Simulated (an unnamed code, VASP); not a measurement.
## CuOs2 in VASP and in the unnamed code

File INCAR:

```
SYSTEM = CuOs2
PREC = Accurate
ENCUT = 600
EDIFF = 1E-6
ISMEAR = 0
SIGMA = 0.1
LREAL = .False.
LASPH = .True.
NELM = 100
ALGO = Normal
ISIF = 3
LWAVE = .False.
LCHARG = .False.
GGA = PE
IBRION = 2
NSW = 90
EDIFFG = -0.04
```

Contents of KPOINTS:

```
regular mesh
0
Gamma
  6 6 6
  0 0 0
```

POSCAR

```
CuOs2
1.0
    0.0000000000      2.6613813400      2.6613813400
    2.6613813400      0.0000000000      2.6613813400
    2.6613813400      2.6613813400      0.0000000000
Cu Os
1 2
Direct
    0.0000000000      0.0000000000      0.0000000000
    0.2500000000      0.2500000000      0.2500000000
    0.7500000000      0.7500000000      0.7500000000
```

Input for the unnamed code:

```yaml
crystal:
  lattice:
    - [0.0, 2.66138134, 2.66138134]
    - [2.66138134, 0.0, 2.66138134]
    - [2.66138134, 2.66138134, 0.0]
  atoms:
    - { symbol: Cu, position: [0.0, 0.0, 0.0] }
    - { symbol: Os, position: [0.25, 0.25, 0.25] }
    - { symbol: Os, position: [0.75, 0.75, 0.75] }
basis:
  ecutwfc: 420
kpoints:
  mp_grid: { grid: [6, 6, 6] }
hamiltonian:
  xc: pbe
scf:
  occupations: { method: gaussian, width: 0.1 }
  lower_state_search: "off"
output:
  forces: true
  stress: true
  eigenvalues: true
relax:
  adjacent_minimum: "off"
  f_tol: 0.04
  max_steps: 70
  cell: { stress_tol: 0.4 }
```

Change from the starting cell: species swapped into the HfO2 type (Fm-3m, No. 225).

Alike in both runs: task relaxation of cell and atoms; functional PBE; k mesh 6 × 6 × 6; occupations gaussian, width 0.1 eV; no spin polarisation.

|  | VASP | unnamed code |
| --- | --- | --- |
| version | VASP 6.6.1 | unnamed code |
| potentials or method | VASP PAW PBE potentials, release 64 (Cu, Os) | scalar-relativistic, plane waves, PAW |
| plane-wave cutoff (eV) | 600 | 420 |
| valence electrons in the cell | 27 | 51 |

|  | VASP | unnamed code | unnamed code less VASP |
| --- | --- | --- | --- |
| gap on the k mesh at the Fermi level, each at its own relaxed structure (eV) | none | none | - |
| relaxed volume (Å³/atom) | 15.20 | 15.17 | -0.033 |
| relaxed cell length with the largest relative difference (Å) | 4.010 | 4.007 | -0.0029 |
| energy change over the relaxation (meV/atom) | -497 | -495 | +2.8 |

A gap of «none» marks a metal or a gap that the smearing closes. The two sets of potentials don't hold the same shells in valence.

Caveats: the volume moved by over 15 % (VASP). Spin-orbit coupling is left out, which matters for the levels of Os.

Cost of the runs:

|  | VASP | unnamed code |
| --- | --- | --- |
| wall time | not given | 3.7 s |
| run on | 1 core | 1 thread |
| processor | AMD EPYC 9R45 (Zen 5) | Intel Xeon 6975P-C (Granite Rapids) |
| launch command | `mpirun -np 1 vasp_std > vasp.out` | `dft run input.yaml --threads 1 --pin off --max-ram 2048MiB --backend cpu --events-out ev --progress --plain --runs-dir out` |

Each run was timed once on a host shared with other jobs, which can slow it. The unnamed code's time covers its whole relaxation, of 5 steps. The unnamed code was a development build. These times show the scale of the cost.
